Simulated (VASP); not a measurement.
All values below come from PBE GGA with D4 dispersion, VASP's PBE PAW potentials (set 64) (plane waves; VASP 6.6.1).

A VASP calculation is set up with these files.

INCAR:
```
# general
SYSTEM  = MnS
PREC    = Accurate
ENCUT   = 520   # plane-wave cut-off (eV)
LREAL   = .FALSE.
LASPH   = .TRUE.   # aspherical one-centre terms

# electronic loop
EDIFF   = 1E-7   # SCF stop (eV)
NELM    = 100
ALGO    = Normal
LMAXMIX = 4

# smearing
ISMEAR  = 0
SIGMA   = 0.05   # width (eV)

# functional
GGA     = PE   # PBE
IVDW    = 13

# spin
ISPIN   = 2   # spin-polarised
MAGMOM  = 4.1 -4.1 2*0.0

# ions
IBRION  = 2   # conjugate gradients
NSW     = 30   # most ionic steps
ISIF    = 4   # ions and shape, fixed volume
EDIFFG  = -0.01   # ionic stop

# output
LWAVE   = .FALSE.
LCHARG  = .FALSE.
LORBIT  = 10
```

**KPOINTS**
```
Automatic mesh
0
Gamma
7 7 7
0 0 0
```

**POSCAR**
```
MnS
1
    5.0479157947     2.5179308445     2.5179308445
    2.5179308445     5.0479157947     2.5179308445
    2.5179308445     2.5179308445     5.0479157947
Mn S
2 2
Direct
  0.0000000000   0.0000000000   0.0000000000
  0.5000000000   0.5000000000   0.5000000000
  0.2500000000   0.2500000000   0.2500000000
  0.7500000000   0.7500000000   0.7500000000
```

POTCAR, in this order: Mn_pv S (PBE.64 set). Program: vasp_std.

Predict the energy per atom (σ→0) and the dispersion energy per cell.

| Property | Value |
|---|---|
| energy per atom (σ→0) | -7.538 eV/atom |
| dispersion energy per cell | -1.750 eV |

File OSZICAR:
```
...
       N       E                     dE             d eps       ncg     rms          rms(c)
DAV:   1    -0.284024831712E+02   -0.56026E-03   -0.22820E-02  4076   0.127E+00    0.171E-01
DAV:   2    -0.284021845601E+02    0.29861E-03   -0.58732E-04  4600   0.244E-01    0.991E-02
DAV:   3    -0.284020903716E+02    0.94189E-04   -0.11214E-04  5657   0.115E-01    0.534E-02
DAV:   4    -0.284020763502E+02    0.14021E-04   -0.32814E-05  5292   0.447E-02    0.144E-02
DAV:   5    -0.284020765200E+02   -0.16981E-06   -0.15258E-06  4222   0.122E-02    0.913E-03
DAV:   6    -0.284020766172E+02   -0.97125E-07   -0.13907E-07  3655   0.332E-03
   3 F= -.30152163E+02 E0= -.30152163E+02  d E =-.522915E-03  mag=    -0.0000
```

The compound is MnS in the rock salt, AFM-II order structure. This run relaxes it. Symmetry was kept, so distortions that lower it aren't found.
